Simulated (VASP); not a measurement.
A convergence study with VASP on Li2Se (antifluorite): a few settings are varied, all else stays as given below, so the limit is that of these other settings.

```yaml
crystal:
  lattice:
    - [0.00000, 3.00000, 3.00000]
    - [3.00000, 0.00000, 3.00000]
    - [3.00000, 3.00000, 0.00000]
  atoms:
    - { symbol: Li, position: [0.25000, 0.25000, 0.25000] }
    - { symbol: Li, position: [0.75000, 0.75000, 0.75000] }
    - { symbol: Se, position: [0.00000, 0.00000, 0.00000] }
```

Calculation: PBE GGA, VASP's PBE PAW potentials (set 64) (plane waves; VASP). The last row used: 700 eV cut-off, 13×13×13 Γ-centred mesh, second-order Methfessel-Paxton smearing of 0.40 eV, potentials Li_sv Se.

Gaps are read on the run's mesh, which can miss a band edge.

| setting | E (eV/atom) | pressure (GPa) | gap on the mesh (eV) | irreducible k-points |
|---|---|---|---|---|
| ISMEAR = -1, SIGMA = 0.01, 3×3×3 mesh | -3.6860 | 0.34 | 3.381 | 4 |
| ISMEAR = -1, SIGMA = 0.1, 3×3×3 mesh | -3.6860 | 0.34 | 3.381 | 4 |
| ISMEAR = 0, SIGMA = 0.01, 3×3×3 mesh | -3.6860 | 0.34 | 3.381 | 4 |
| ISMEAR = 0, SIGMA = 0.2, 3×3×3 mesh | -3.6860 | 0.34 | 3.381 | 4 |
| ISMEAR = 1, SIGMA = 0.05, 3×3×3 mesh | -3.6859 | 0.34 | 3.381 | 4 |
| ISMEAR = 1, SIGMA = 0.2, 3×3×3 mesh | -3.6857 | 0.34 | 3.381 | 4 |
| ISMEAR = 2, SIGMA = 0.05, 3×3×3 mesh | -3.6860 | 0.34 | 3.381 | 4 |
| ISMEAR = 2, SIGMA = 0.2, 3×3×3 mesh | -3.6856 | 0.35 | 3.381 | 4 |
| ISMEAR = -1, SIGMA = 0.01, 7×7×7 mesh | -3.7105 | 0.01 | 3.107 | 20 |
| ISMEAR = -1, SIGMA = 0.2, 7×7×7 mesh | -3.7104 | 0.01 | 3.107 | 20 |
| ISMEAR = 0, SIGMA = 0.01, 7×7×7 mesh | -3.7105 | 0.01 | 3.107 | 20 |
| ISMEAR = 0, SIGMA = 0.4, 7×7×7 mesh | -3.7105 | 0.01 | 3.107 | 20 |
| ISMEAR = 1, SIGMA = 0.05, 7×7×7 mesh | -3.7105 | 0.01 | 3.107 | 20 |
| ISMEAR = 1, SIGMA = 0.4, 7×7×7 mesh | -3.7106 | -0.04 | 3.108 | 20 |
| ISMEAR = 2, SIGMA = 0.05, 7×7×7 mesh | -3.7105 | 0.01 | 3.107 | 20 |
| ISMEAR = 2, SIGMA = 0.4, 7×7×7 mesh | ? | ? | 3.107 | 20 |
| ISMEAR = -1, SIGMA = 0.05, 13×13×13 mesh | -3.7105 | 0.01 | 3.012 | 84 |
| ISMEAR = -1, SIGMA = 0.2, 13×13×13 mesh | -3.7105 | 0.01 | 3.012 | 84 |
| ISMEAR = 0, SIGMA = 0.1, 13×13×13 mesh | -3.7105 | 0.01 | 3.012 | 84 |
| ISMEAR = 0, SIGMA = 0.4, 13×13×13 mesh | -3.7105 | 0.01 | 3.012 | 84 |
| ISMEAR = 1, SIGMA = 0.1, 13×13×13 mesh | -3.7105 | 0.01 | 3.012 | 84 |
| ISMEAR = 1, SIGMA = 0.4, 13×13×13 mesh | -3.7105 | -0.04 | ? | 84 |
| ISMEAR = 2, SIGMA = 0.1, 13×13×13 mesh | -3.7105 | 0.01 | 3.012 | 84 |
| ISMEAR = 2, SIGMA = 0.4, 13×13×13 mesh | -3.7104 | -0.01 | 3.013 | 84 |

**Question.** Some entries are withheld; supply them.

**Answer.** 
- ISMEAR = 2, SIGMA = 0.4, 7×7×7 mesh, E (eV/atom): -3.7103
- ISMEAR = 2, SIGMA = 0.4, 7×7×7 mesh, pressure (GPa): 0.00
- ISMEAR = 1, SIGMA = 0.4, 13×13×13 mesh, gap on the mesh (eV): 3.014

Left out are rungs that failed or repeat a setting and relaxations that didn't move; long series are thinned to 24 rows.

The compound is Li2Se in the antifluorite structure. The cell was not relaxed at this level.
